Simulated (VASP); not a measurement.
Band gaps of HfPbO3 (space group Pm-3m) from VASP (PAW), without and with spin-orbit coupling. Semilocal levels are at their own relaxed cell, hybrids and mBJ at PBE's; 0.00 means no gap at that level.  Unless said otherwise, spin-orbit coupling is left out, though it shifts the bands of the heavy elements here.

The cell of the LDA run:

```yaml
crystal:
  lattice:
    - [4.07468, 0.00000, 0.00000]
    - [0.00000, 4.07468, 0.00000]
    - [0.00000, 0.00000, 4.07468]
  atoms:
    - { symbol: Hf, position: [0.50000, 0.50000, 0.50000] }
    - { symbol: Pb, position: [0.00000, 0.00000, 0.00000] }
    - { symbol: O, position: [0.00000, 0.50000, 0.50000] }
    - { symbol: O, position: [0.50000, 0.00000, 0.50000] }
    - { symbol: O, position: [0.50000, 0.50000, 0.00000] }
```

| level | gap without SOC (eV) | gap with SOC (eV) | shift (eV) |
|---|---|---|---|
| LDA | 2.38 | (withheld) | (withheld) |

Task: Complete the blanks.

Result: 
- LDA, gap with SOC (eV): 2.11
- LDA, shift (eV): -0.27

Only levels that ran to the end are used. Left out are those held back, those with too coarse a band path, GW runs whose mesh misses a band edge, hybrids' fits of cells that aren't cubic and levels without matching references; a question may draw on a part of the rest.

The structure comes from a computed database's HfPbO3 entry (Pm-3m); how it stands against other phases isn't given here. It was relaxed first, which changed the volume by -6 %. Symmetry was kept, so distortions that lower it aren't found.
